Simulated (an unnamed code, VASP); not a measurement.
One calculation of RbBi3, two programs

INCAR

```
PREC = Accurate
ENCUT = 600
EDIFF = 1E-6
ISMEAR = 0
SIGMA = 0.1
LREAL = False
LASPH = True
NELM = 100
ALGO = Normal
ISIF = 3
LWAVE = False
LCHARG = False
GGA = PE
IBRION = 2
NSW = 90
EDIFFG = -0.04
```

The input KPOINTS:

```
Automatic mesh
0
Gamma
  3 3 6
```

File POSCAR:

```
RbBi3
1.0
    6.2203891100      0.0000000000      0.0000000000
   -3.1101945600      5.3870149900      0.0000000000
    0.0000000000      0.0000000000      3.1924108900
Rb Bi
1 3
Direct
    0.0000000000      0.0000000000      0.5000000000
    0.5000000000      0.0000000000      0.0000000000
    0.5000000000      0.5000000000      0.0000000000
    0.0000000000      0.5000000000      0.0000000000
```

Input for the unnamed code:

```yaml
crystal:
  lattice:
    - [6.22038911, 0.0, 0.0]
    - [-3.11019456, 5.38701499, 0.0]
    - [0.0, 0.0, 3.19241089]
  atoms:
    - { symbol: Rb, position: [0.0, 0.0, 0.5] }
    - { symbol: Bi, position: [0.5, 0.0, 0.0] }
    - { symbol: Bi, position: [0.5, 0.5, 0.0] }
    - { symbol: Bi, position: [0.0, 0.5, 0.0] }
basis:
  ecutwfc: 420
kpoints:
  mp_grid: { grid: [3, 3, 6] }
hamiltonian:
  xc: pbe
scf:
  occupations: { method: gaussian, width: 0.1 }
  lower_state_search: "off"
output:
  forces: true
  stress: true
  eigenvalues: true
relax:
  adjacent_minimum: "off"
  f_tol: 0.04
  max_steps: 70
  cell: { stress_tol: 0.4 }
```

Alike in both runs: task relaxation of cell and atoms; functional PBE; k mesh 3 × 3 × 6; occupations gaussian, width 0.1 eV; no spin polarisation.

|  | VASP | unnamed code |
| --- | --- | --- |
| version | VASP 6.6.1 | unnamed code |
| potentials or method | VASP PAW PBE potentials, release 64 (Rb_sv, Bi_d) | scalar-relativistic, plane waves, PAW |
| plane-wave cutoff (eV) | 600 | 420 |
| valence electrons in the cell | 54 | 54 |

The unnamed code gave:

- gap on the k mesh at the Fermi level, each at its own relaxed structure (eV): none
- relaxed volume (Å³/atom): 34.87
- relaxed cell length with the largest relative difference (Å): 6.745
- energy change over the relaxation (meV/atom): -348

What did VASP give for the same quantities?

gap on the k mesh at the Fermi level, each at its own relaxed structure (eV): none; relaxed volume (Å³/atom): 35.06; relaxed cell length with the largest relative difference (Å): 6.758; energy change over the relaxation (meV/atom): -348.

A gap of «none» marks a metal or a gap that the smearing closes.

Caveats: the k mesh is coarse (spacing up to 0.39 Å⁻¹), so the values aren't converged; the volume moved by over 15 % (VASP); spin-orbit coupling is left out, which moves the levels of the heavy elements.

Run times:

|  | unnamed code | VASP |
| --- | --- | --- |
| wall time | 18 s | not given |
| run on | 1 thread | 1 core |
| processor | AMD EPYC 7R43 (Zen 3) | Intel Xeon Platinum 8259CL (Skylake/Cascade Lake) |
| launch command | `dft run input.yaml --threads 1 --pin off --max-ram 2048MiB --backend cpu --events-out ev --progress --plain --runs-dir out` | `mpirun -np 1 vasp_std > vasp.out` |

Each time is that of a single run on a shared host, so it is rough. The unnamed code's time covers its whole relaxation, of 6 steps. The unnamed code was a development build. These times show the scale of the cost.
